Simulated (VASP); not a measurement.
VASP runs on GeSe2 (space group I-42d) share one base input (LDA (Ceperley-Alder, Perdew-Zunger), plane waves, VASP's LDA PAW potentials (set 64)) and change the settings named in each case.

**POSCAR**
```
GeSe2
1
   -3.0021540000     3.0021540000     4.8402110000
    3.0021540000    -3.0021540000     4.8402110000
    3.0021540000     3.0021540000    -4.8402110000
Ge Se
2 4
Direct
  0.7500000000   0.2500000000   0.5000000000
  0.0000000000   0.0000000000   0.0000000000
  0.6370400000   0.6250000000   0.5120400000
  0.3750000000   0.8870400000   0.0120400000
  0.1129600000   0.1250000000   0.4879600000
  0.8750000000   0.3629600000   0.9879600000
```

### KPOINTS
```
Automatic mesh
0
Gamma
3 3 3
0 0 0
```

**INCAR**
```
ALGO=Normal
EDIFF=1E-6
ENCUT=300
ISIF=2
ISMEAR=-1
LASPH=.TRUE.
LCHARG=.FALSE.
LMAXMIX=4
LREAL=.FALSE.
LWAVE=.FALSE.
NELM=100
PREC=Accurate
SIGMA=0.01
SYSTEM=GeSe2
```

POTCAR, in this order: Ge_d Se (LDA.64 set). Program: vasp_std.

| change | E(σ→0) (eV/atom) | pressure (GPa) |
|---|---|---|
| base run | -4.6659 | -3.61 |
| GGA = PS, POTCAR Ge_d Se (PBE.64 set) | -4.4228 | -2.26 |
| GGA_COMPAT = .FALSE., LNONCOLLINEAR = .TRUE., LSORBIT = .TRUE., MAGMOM = 0.0 0.0 0.0 0.0 0.0 0.0 0.0 0.0 0.0 0.0 0.0 0.0 0.0 0.0 0.0 0.0 0.0 0.0, program vasp_ncl | … | … |
| KPOINTS 8×8×8 Γ-centred mesh | -4.6667 | -3.60 |

### Question
What belongs in the gaps?

### Answer

- GGA_COMPAT = .FALSE., LNONCOLLINEAR = .TRUE., LSORBIT = .TRUE., MAGMOM = 0.0 0.0 0.0 0.0 0.0 0.0 0.0 0.0 0.0 0.0 0.0 0.0 0.0 0.0 0.0 0.0 0.0 0.0, program vasp_ncl, E(σ→0) (eV/atom): -4.6845
- GGA_COMPAT = .FALSE., LNONCOLLINEAR = .TRUE., LSORBIT = .TRUE., MAGMOM = 0.0 0.0 0.0 0.0 0.0 0.0 0.0 0.0 0.0 0.0 0.0 0.0 0.0 0.0 0.0 0.0 0.0 0.0, program vasp_ncl, pressure (GPa): -3.58

Energies of different potentials or functionals have different zeros.

The structure comes from a computed database's GeSe2 entry (I-42d); how it stands against other phases isn't given here. The cell was not relaxed at this level, its lattice was scaled by up to 2.5 %.
